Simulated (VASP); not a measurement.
C3OH4, in a box:

```xyz
8
Lattice="14.3088 0.0000 0.0000 0.0000 14.8088 0.0000 0.0000 0.0000 15.3088" Properties=species:S:1:pos:R:3 pbc="T T T"
C     7.7103    7.3892    6.5703
C     7.3556    6.9863    7.7997
C     6.4769    7.8101    8.6413
O     6.1141    7.5048    9.7712
H     8.3616    6.7925    5.9303
H     7.3520    8.3413    6.1678
H     7.6992    6.0397    8.2263
H     6.1448    8.7719    8.1712
```

Program: VASP 6.6.1. Alike in all runs: task single point; no spin polarisation; cell as given; k mesh 1 × 1 × 1; cutoff (eV) 400; smearing gaussian 0.01 eV. Hardware: 4 MPI ranks on Intel(R) Xeon(R) Platinum 8488C (Sapphire Rapids), on a shared host.

**Question.** Order these runs on this cell by their wall time, lowest first.
A. level LDA; potentials or basis VASP PAW LDA potentials, release 64 (C, O, H)
B. level HSE06+D3(BJ); potentials or basis VASP PAW PBE potentials, release 64 (C, O, H); grid for exact exchange (PRECFOCK) Fast; screening parameter 0.2 1/A
C. level rev-vdW-DF2; potentials or basis VASP PAW PBE potentials, release 64 (C, O, H)

**Answer.** A (30 s), B (99 s), C (440 s).

Caveats: the standard files for N, O and F lose accuracy on very short bonds.

Runs at the PBE level aren't shown here.
